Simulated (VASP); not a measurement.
These are revPBE GGA, VASP's PBE PAW potentials (set 64) (plane waves; VASP) values and carry that method's errors.

VASP input:

**INCAR**
```
EDIFFG = -0.01   ! ionic stop
LMAXMIX = 6
LCHARG = .FALSE.
ISIF = 4
ALGO = Normal   ! blocked Davidson
NELM = 100   ! most electronic steps
EDIFF = 1E-7   ! SCF stop (eV)
LREAL = .FALSE.
LASPH = .TRUE.
IBRION = 2
SIGMA = 0.05
ISMEAR = 0   ! Gaussian
SYSTEM = WS2
PREC = Accurate
ENCUT = 520
LWAVE = .FALSE.
GGA = RE   ! revPBE
NSW = 30
```

**POSCAR**
```
WS2
1
    1.5688457829    -2.7173205828     0.0000000000
    1.5688457829     2.7173205828     0.0000000000
    0.0000000000     0.0000000000    15.7364356410
W S
2 4
Direct
  0.3333330000   0.6666670000   0.2500000000
  0.6666670000   0.3333330000   0.7500000000
  0.3333330000   0.6666670000   0.8479124447
  0.6666670000   0.3333330000   0.3479124447
  0.6666670000   0.3333330000   0.1520875553
  0.3333330000   0.6666670000   0.6520875553
```

**KPOINTS**
```
Automatic mesh
0
Gamma
 8 8 2
```

POTCAR, in this order: W_sv S (PBE.64 set). Program: vasp_std.

Output

OSZICAR:
```
...
DAV:   7    -0.452063301929E+02    0.23070E+00   -0.27510E+00  1473   0.787E+00    0.636E+00
DAV:   8    -0.451358882426E+02    0.70442E-01   -0.44127E-01  1651   0.400E+00    0.186E+00
DAV:   9    -0.451367083866E+02   -0.82014E-03   -0.41072E-02  1649   0.108E+00    0.104E+00
DAV:  10    -0.451354084738E+02    0.12999E-02   -0.24806E-02  1644   0.968E-01    0.215E-01
DAV:  11    -0.451351639354E+02    0.24454E-03   -0.33930E-03  1487   0.367E-01    0.125E-01
DAV:  12    -0.451351855310E+02   -0.21596E-04   -0.18925E-04  1568   0.874E-02    0.476E-02
DAV:  13    -0.451351993557E+02   -0.13825E-04   -0.23391E-04  1496   0.844E-02    0.421E-02
DAV:  14    -0.451352020060E+02   -0.26503E-05   -0.25773E-05  1737   0.258E-02    0.157E-02
DAV:  15    -0.451352023900E+02   -0.38400E-06   -0.34704E-06  1437   0.121E-02    0.642E-03
DAV:  16    -0.451352030057E+02   -0.61570E-06   -0.12679E-06  1353   0.762E-03    0.228E-03
DAV:  17    -0.451352030213E+02   -0.15549E-07   -0.80403E-08  1020   0.166E-03
   1 F= -.45135203E+02 E0= -.45135203E+02  d E =-.451352E+02
       N       E                     dE             d eps       ncg     rms          rms(c)
DAV:   1    -0.451948030765E+02   -0.59600E-01   -0.13339E+01  1268   0.149E+01    0.339E+00
DAV:   2    -0.452530356168E+02   -0.58233E-01   -0.73903E-01  1498   0.377E+00    0.174E+00
DAV:   3    -0.452495475096E+02    0.34881E-02   -0.28018E-02  1551   0.101E+00    0.114E+00
DAV:   4    -0.452490911859E+02    0.45632E-03   -0.14249E-02  1555   0.662E-01    0.309E-01
DAV:   5    -0.452485693610E+02    0.52182E-03   -0.21621E-03  1594   0.269E-01    0.126E-01
DAV:   6    -0.452485140888E+02    0.55272E-04   -0.43334E-04  1519   0.101E-01    0.101E-01
DAV:   7    -0.452485167830E+02   -0.26941E-05   -0.40957E-05  1615   0.297E-02    0.414E-02
DAV:   8    -0.452485143334E+02    0.24496E-05   -0.87208E-06  1356   0.128E-02    0.368E-02
DAV:   9    -0.452485128161E+02    0.15173E-05   -0.58301E-06  1525   0.141E-02    0.210E-02
DAV:  10    -0.452485128420E+02   -0.25919E-07   -0.75279E-07  1417   0.494E-03
   2 F= -.45248513E+02 E0= -.45248513E+02  d E =-.113310E+00
       N       E                     dE             d eps       ncg     rms          rms(c)
DAV:   1    -0.452489144341E+02   -0.40162E-03   -0.71931E-02  1289   0.107E+00    0.281E-01
DAV:   2    -0.452492206329E+02   -0.30620E-03   -0.38148E-03  1549   0.273E-01    0.113E-01
DAV:   3    -0.452492065062E+02    0.14127E-04   -0.99440E-05  1523   0.592E-02    0.802E-02
DAV:   4    -0.452492096993E+02   -0.31931E-05   -0.68247E-05  1615   0.450E-02    0.264E-02
DAV:   5    -0.452492050608E+02    0.46385E-05   -0.19211E-05  1545   0.250E-02    0.832E-03
DAV:   6    -0.452492046934E+02    0.36741E-06   -0.19773E-06  1304   0.651E-03    0.704E-03
DAV:   7    -0.452492047883E+02   -0.94938E-07   -0.19375E-07  1141   0.220E-03
   3 F= -.45249205E+02 E0= -.45249205E+02  d E =-.114002E+00
       N       E                     dE             d eps       ncg     rms          rms(c)
DAV:   1    -0.455650210174E+02   -0.31582E+00   -0.12898E+01  1256   0.229E+01    0.373E+00
DAV:   2    -0.453733955967E+02    0.19163E+00   -0.10864E+00  1372   0.620E+00    0.183E+00
DAV:   3    -0.453374150035E+02    0.35981E-01   -0.67507E-02  1454   0.157E+00    0.937E-01
DAV:   4    -0.453167371853E+02    0.20678E-01   -0.52694E-02  1465   0.114E+00    0.415E-01
DAV:   5    -0.453150618251E+02    0.16754E-02   -0.55570E-03  1621   0.445E-01    0.204E-01
DAV:   6    -0.453138919582E+02    0.11699E-02   -0.12414E-03  1593   0.190E-01    0.581E-02
DAV:   7    -0.453136784288E+02    0.21353E-03   -0.46865E-04  1429   0.941E-02    0.513E-02
DAV:   8    -0.453136741428E+02    0.42860E-05   -0.93896E-05  1502   0.645E-02    0.156E-02
DAV:   9    -0.453136760536E+02   -0.19109E-05   -0.22097E-05  1642   0.243E-02    0.127E-02
DAV:  10    -0.453136778867E+02   -0.18330E-05   -0.27703E-06  1346   0.122E-02    0.245E-03
DAV:  11    -0.453136781022E+02   -0.21552E-06   -0.42009E-07  1258   0.457E-03    0.110E-03
DAV:  12    -0.453136780667E+02    0.35468E-07   -0.37538E-08  1034   0.133E-03
   4 F= -.45313678E+02 E0= -.45313678E+02  d E =-.644733E-01
       N       E                     dE             d eps       ncg     rms          rms(c)
DAV:   1    -0.455581994705E+02   -0.24452E+00   -0.11616E+01  1256   0.217E+01    0.353E+00
DAV:   2    -0.453860298829E+02    0.17217E+00   -0.95961E-01  1379   0.582E+00    0.171E+00
DAV:   3    -0.453536385266E+02    0.32391E-01   -0.61109E-02  1475   0.146E+00    0.882E-01
DAV:   4    -0.453358673892E+02    0.17771E-01   -0.46702E-02  1443   0.108E+00    0.380E-01
DAV:   5    -0.453346481685E+02    0.12192E-02   -0.47767E-03  1629   0.415E-01    0.180E-01
DAV:   6    -0.453339191469E+02    0.72902E-03   -0.90755E-04  1565   0.171E-01    0.554E-02
DAV:   7    -0.453338093124E+02    0.10983E-03   -0.37027E-04  1473   0.879E-02    0.452E-02
DAV:   8    -0.453338267862E+02   -0.17474E-04   -0.74511E-05  1423   0.602E-02    0.146E-02
DAV:   9    -0.453338306258E+02   -0.38395E-05   -0.20005E-05  1723   0.231E-02    0.115E-02
DAV:  10    -0.453338324477E+02   -0.18220E-05   -0.26186E-06  1327   0.116E-02    0.224E-03
DAV:  11    -0.453338327363E+02   -0.28854E-06   -0.42885E-07  1279   0.453E-03    0.102E-03
DAV:  12    -0.453338327146E+02    0.21642E-07   -0.34558E-08  1020   0.129E-03
   5 F= -.45333833E+02 E0= -.45333833E+02  d E =-.846279E-01
       N       E                     dE             d eps       ncg     rms          rms(c)
DAV:   1    -0.453342115258E+02   -0.37879E-03   -0.20023E-02  1291   0.904E-01    0.158E-01
DAV:   2    -0.453339108555E+02    0.30067E-03   -0.16982E-03  1421   0.245E-01    0.737E-02
DAV:   3    -0.453338556129E+02    0.55243E-04   -0.10240E-04  1488   0.612E-02    0.372E-02
DAV:   4    -0.453338214010E+02    0.34212E-04   -0.11405E-04  1499   0.527E-02    0.193E-02
DAV:   5    -0.453338204298E+02    0.97122E-06   -0.71972E-06  1552   0.167E-02    0.995E-03
DAV:   6    -0.453338197382E+02    0.69160E-06   -0.20967E-06  1495   0.750E-03    0.505E-03
DAV:   7    -0.453338196276E+02    0.11060E-06   -0.58478E-07  1311   0.476E-03    0.282E-03
DAV:   8    -0.453338198016E+02   -0.17404E-06   -0.28210E-07  1241   0.331E-03    0.189E-03
DAV:   9    -0.453338198774E+02   -0.75803E-07   -0.38451E-08   907   0.168E-03
   6 F= -.45333820E+02 E0= -.45333820E+02  d E =-.846151E-01
       N       E                     dE             d eps       ncg     rms          rms(c)
DAV:   1    -0.453334404086E+02    0.37939E-03   -0.15796E-01  1254   0.156E+00    0.385E-01
DAV:   2    -0.453340599198E+02   -0.61951E-03   -0.79594E-03  1484   0.407E-01    0.157E-01
DAV:   3    -0.453340454950E+02    0.14425E-04   -0.15305E-04  1532   0.695E-02    0.109E-01
DAV:   4    -0.453340400702E+02    0.54248E-05   -0.11665E-04  1415   0.528E-02    0.370E-02
DAV:   5    -0.453340364068E+02    0.36634E-05   -0.30033E-05  1450   0.288E-02    0.197E-02
DAV:   6    -0.453340363747E+02    0.32132E-07   -0.33509E-06  1538   0.750E-03    0.860E-03
DAV:   7    -0.453340361593E+02    0.21538E-06   -0.64469E-07  1381   0.447E-03    0.470E-03
DAV:   8    -0.453340361221E+02    0.37189E-07   -0.42626E-08   914   0.133E-03
   7 F= -.45334036E+02 E0= -.45334036E+02  d E =-.216245E-03
       N       E                     dE             d eps       ncg     rms          rms(c)
DAV:   1    -0.453341303531E+02   -0.94194E-04   -0.27225E-02  1268   0.649E-01    0.164E-01
DAV:   2    -0.453342415496E+02   -0.11120E-03   -0.13684E-03  1491   0.168E-01    0.654E-02
DAV:   3    -0.453342409190E+02    0.63057E-06   -0.25840E-05  1511   0.284E-02    0.457E-02
DAV:   4    -0.453342437573E+02   -0.28383E-05   -0.21006E-05  1408   0.220E-02    0.155E-02
DAV:   5    -0.453342420056E+02    0.17517E-05   -0.52919E-06  1422   0.119E-02    0.791E-03
DAV:   6    -0.453342419755E+02    0.30047E-07   -0.58742E-07  1389   0.316E-03
   8 F= -.45334242E+02 E0= -.45334242E+02  d E =-.422098E-03
```

File OUTCAR:
```
------------------------ aborting loop because EDIFF is reached ----------------------------------------
  FORCE on cell =-STRESS in cart. coord.  units (eV):
  Direction    XX          YY          ZZ          XY          YZ          ZX
  --------------------------------------------------------------------------------------
  Total        0.2044189      0.2044188      0.2646969      0.0000000      0.0000000     -0.0000000
  in kB        2.4410351      2.4410351      3.1608355      0.0000000      0.0000000     -0.0000000
  external PRESSURE =       2.6809686 kB  Pullay stress =       0.0000000 kB
  volume of cell :      134.17
      direct lattice vectors                 reciprocal lattice vectors
     1.600572842 -2.772273452  0.000000000     0.312388157 -0.180357388 -0.000000000
     1.600572842  2.772273452  0.000000000     0.312388157  0.180357388 -0.000000000
     0.000000000  0.000000000 15.118753746    -0.000000000  0.000000000  0.066143018
 POSITION                                       TOTAL-FORCE (eV/Angst)
 -----------------------------------------------------------------------------------
      1.60057      0.92409      3.77969         0.000000      0.000000      0.000000
      1.60057     -0.92409     11.33907        -0.000000     -0.000000      0.000000
      1.60057      0.92409     12.91109        -0.000000     -0.000000      0.001560
      1.60057     -0.92409      5.35172         0.000000      0.000000      0.001560
      1.60057     -0.92409      2.20766         0.000000      0.000000     -0.001560
      1.60057      0.92409      9.76704        -0.000000     -0.000000     -0.001560
 -----------------------------------------------------------------------------------
    total drift:                                0.000168      0.001241     -0.000035
  FREE ENERGIE OF THE ION-ELECTRON SYSTEM (eV)
  ---------------------------------------------------
  free  energy   TOTEN  =       -45.3342419755 eV

  energy  without entropy=      -45.3342419755  energy(sigma->0) =      -45.33424198

 reached required accuracy - stopping structural energy minimisation
```
(Selected blocks of OUTCAR.)

File CONTCAR:
```
WS2
   1.00000000000000
     1.6005728416366585   -2.7722734524021151    0.0000000000000000
     1.6005728416366585    2.7722734524021151    0.0000000000000000
     0.0000000000000000    0.0000000000000000   15.1187537461514356
  W               S
     2     4
Direct
     0.3333330000000032    0.6666669999999968    0.2500000000000000
     0.6666669999999968    0.3333330000000032    0.7500000000000000
     0.3333330000000032    0.6666669999999968    0.8539786923737986
     0.6666669999999968    0.3333330000000032    0.3539786923737985
     0.6666669999999968    0.3333330000000032    0.1460213076262014
     0.3333330000000032    0.6666669999999968    0.6460213076262014
```

OUTCAR:
```
 val. band max:        4.5087980931   @ k =   0.0000   0.0000   0.0000

 cond. band min:       6.3796148928   @ k =   0.3750   0.2500   0.0000


 Fermi energy:         4.8743305755

 k-point     1 :       0.0000    0.0000    0.0000
  band No.  band energies     occupation
      1     -69.7483      2.00000
      2     -69.7483      2.00000
      3     -33.9588      2.00000
      4     -33.9588      2.00000
      5     -33.8304      2.00000
      6     -33.8304      2.00000
      7     -33.8304      2.00000
      8     -33.8304      2.00000
      9     -10.3297      2.00000
     10     -10.3178      2.00000
     11      -8.7436      2.00000
     12      -8.7180      2.00000
     13      -2.0024      2.00000
     14      -1.8792      2.00000
     15       1.5082      2.00000
     16       1.5082      2.00000
     17       1.5087      2.00000
     18       1.5087      2.00000
     19       2.0541      2.00000
     20       2.5103      2.00000
     21       2.7093      2.00000
     22       2.7094      2.00000
     23       2.7110      2.00000
     24       2.7111      2.00000
     25       4.1750      2.00000
     26       4.5088      2.00000
     27       7.1724      0.00000
     28       7.1724      0.00000
     29       7.1731      0.00000
     30       7.1731      0.00000
     31       7.3177      0.00000

 k-point     2 :       0.1250    0.0000    0.0000
  band No.  band energies     occupation
      1     -69.7461      2.00000
      2     -69.7460      2.00000
      3     -33.9506      2.00000
      4     -33.9506      2.00000
      5     -33.8765      2.00000
      6     -33.8765      2.00000
      7     -33.8412      2.00000
      8     -33.8412      2.00000
      9     -10.0840      2.00000
     10     -10.0722      2.00000
     11      -8.6516      2.00000
     12      -8.6280      2.00000
     13      -1.7102      2.00000
     14      -1.5875      2.00000
     15       0.8989      2.00000
     16       0.9006      2.00000
     17       1.4553      2.00000
...
```

Without a dispersion term in the relaxation, distances and binding between the weakly bound layers, chains or molecules are unreliable, and so is what depends on them. Unless said otherwise, spin-orbit coupling is left out, though it shifts the bands of the heavy elements here. The band edges are the extremes on the 8×8×2 mesh, which misses the K point (1/3, 1/3, 0), where the conduction band has a valley. The true conduction band minimum can thus lie elsewhere and lower, and the gap can be smaller.

The compound is WS2 in the 2H layered structure. This cell is one point of a volume scan, at 0.94 of the reference volume. Symmetry was kept, so distortions that lower it aren't found.
